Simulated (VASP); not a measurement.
Level: MS2 meta-GGA, VASP's PBE PAW potentials (set 64), plane waves.

A VASP calculation is set up with these files.

**KPOINTS**
```
Automatic mesh
0
Gamma
12 12 12
0 0 0
```

File POSCAR:
```
BN
1
    0.0000000000     1.7654936588     1.7654936588
    1.7654936588     0.0000000000     1.7654936588
    1.7654936588     1.7654936588     0.0000000000
B N
1 1
Direct
  0.0000000000   0.0000000000   0.0000000000
  0.2500000000   0.2500000000   0.2500000000
```

### INCAR
```
ALGO = Normal
EDIFF = 1E-7
ENCUT = 520
ISIF = 2
ISMEAR = 0
LASPH = .True.
LCHARG = .False.
LMIXTAU = .True.
LREAL = .False.
LWAVE = .False.
METAGGA = MS2
NELM = 100
PREC = Accurate
SIGMA = 0.05
SYSTEM = BN
```

POTCAR, in this order: B N (PBE.64 set). Program: vasp_std.

### Question
What will the output report for the number of irreducible k-points (NKPTS), largest plane-wave count, number of space-group operations, FFT grid (NGX, NGY, NGZ)?

### Answer

* **number of irreducible k-points (NKPTS)**: 72
* **largest plane-wave count**: 307
* **number of space-group operations**: 24
* **FFT grid (NGX, NGY, NGZ)**: 20 × 20 × 20

The compound is BN in the zinc blende structure. This cell is one point of a volume scan, at 0.94 of the reference volume.
